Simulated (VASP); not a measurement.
**LiVSe3: single point with PBE**

LiVSe3:

```
CELL_PARAMETERS angstrom
4.86527 0.00000 0.00000
0.00000 4.86527 0.00000
0.00000 0.00000 4.86527
ATOMIC_POSITIONS crystal
Li 0.00000 0.00000 0.00000
V 0.50000 0.50000 0.50000
Se 0.50000 0.50000 0.00000
Se 0.50000 0.00000 0.50000
Se 0.00000 0.50000 0.50000
```

The cell comes from a database or a generator and needn't be the stable form of this composition.

```json
{
  "Program": "VASP 6.6.1",
  "Task": "single point",
  "Functional": "PBE",
  "Potentials or basis": "VASP PAW PBE potentials, release 64 (Li_sv, V_sv, Se)",
  "Cutoff": "520 eV",
  "k mesh": "4 × 4 × 4",
  "Occupations": "gaussian, width 0.05 eV",
  "Spin": "no spin polarisation",
  "Dipole correction": "no",
  "Further INCAR settings": "ALGO = Normal; EDIFF = 1e-07; NBANDS = 25"
}
```

| Property | Result |
| --- | --- |
| Band gap on the k mesh | none (metal or under the smearing width) |

Levels at points of the mesh, in eV from the Fermi level:
```csv
k point,band 13,band 14,band 15,band 16,band 17,band 18,band 19,band 20,band 21,band 22
"(0.00, 0.00, 0.00)",-0.90,-0.90,-0.89,-0.89,-0.89,-0.13,-0.13,-0.13,0.23,0.23
"(0.50, 0.00, 0.00)",-2.86,-2.67,-1.51,-0.86,-0.33,-0.33,0.24,0.86,0.86,1.63
"(0.50, 0.50, 0.00)",-2.75,-2.75,-2.08,-2.08,0.58,0.69,0.80,0.93,0.93,4.30
"(0.50, 0.50, 0.50)",-3.78,-3.78,0.63,0.63,0.63,0.73,0.73,0.73,2.08,4.74
```

It took 34 s on 1 thread of Intel(R) Xeon(R) Platinum 8259CL CPU @ 2.50GHz (Skylake/Cascade Lake), on a shared host, peak memory 0.21 GiB.

Caveat: the run has no spin polarisation. With open d or f shells a metallic result of PBE can be an artefact of self-interaction; +U or a hybrid may open a gap.
